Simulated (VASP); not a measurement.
The cell holds one PbF₂ (fluorite) (111) slab, with vacuum along c, ions free to move until forces fall under 0.03 eV/Å, no reconstruction beyond this cell, dipole correction on. Ionisation potential and electron affinity count from the cell's own band edges, surface states included.

Input:

```
PbF2
1.0
    4.18561     0.00000     0.00000
   -2.09280     3.62484     0.00000
    0.00000     0.00000    25.20043
F Pb
6 3
Direct
  0.66667   0.33333   0.33971
  0.33333   0.66667   0.46363
  0.00000   0.00000   0.40128
  0.00000   0.00000   0.59872
  0.66667   0.33333   0.53637
  0.33333   0.66667   0.66029
  0.33333   0.66667   0.36562
  0.00000   0.00000   0.50000
  0.66667   0.33333   0.63438
```

Method: r2SCAN meta-GGA, VASP's PBE PAW potentials (set 64) (plane waves; VASP 6.6.1). Run with 450 eV cut-off, 6×6×1 Γ-centred mesh, Gaussian smearing of 0.050 eV, potentials F Pb_d.

Slab and bulk use different k-meshes, so the surface energy is good to a few per cent at best.

### Question
Predict its surface energy, ionisation potential, electron affinity.

### Answer

```json
{
 "surface_energy": "0.28 J/m²",
 "ionisation_potential": "6.74 eV",
 "electron_affinity": "2.06 eV"
}
```

The cell is a thin slab with vacuum, built from PbF2 (fluorite, the β form): (111) face.
